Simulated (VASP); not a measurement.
A convergence study with VASP on CoAl (CsCl type): one setting is varied, all else stays as given below, so the limit is that of these other settings.

```xyz
2
Lattice="2.8600 0.0000 0.0000 0.0000 2.8600 0.0000 0.0000 0.0000 2.8600" Properties=species:S:1:pos:R:3 pbc="T T T"
Al     1.4300     1.4300     1.4300
Co     0.0000     0.0000     0.0000
```

These are PBE GGA, VASP's PBE PAW potentials (set 64) (plane waves; VASP) values and carry that method's errors. The tightest run used: 550 eV cut-off, 18×18×18 Monkhorst-Pack mesh, first-order Methfessel-Paxton smearing of 0.10 eV, potentials Al Co.

```csv
setting,E (eV/atom),pressure (GPa),irreducible k-points
1×1×1 mesh,-5.5337,-23.52,1
2×2×2 mesh,-6.4081,-15.15,1
3×3×3 mesh,-6.0744,-4.03,4
4×4×4 mesh,-6.0292,-2.56,4
```

Question: These are the cheaper rows. Estimate the results at 18×18×18 mesh, and how far the last row shown lies from them.

Answer: 
| quantity | tightest run | last row shown is off by |
|---|---|---|
| E (eV/atom) | -5.9937 | -0.0356 |
| pressure (GPa) | -1.59 | -0.97 |

The compound is CoAl in the CsCl type structure. The cell was not relaxed at this level. The run is not spin-polarised, so no magnetic state was tried.
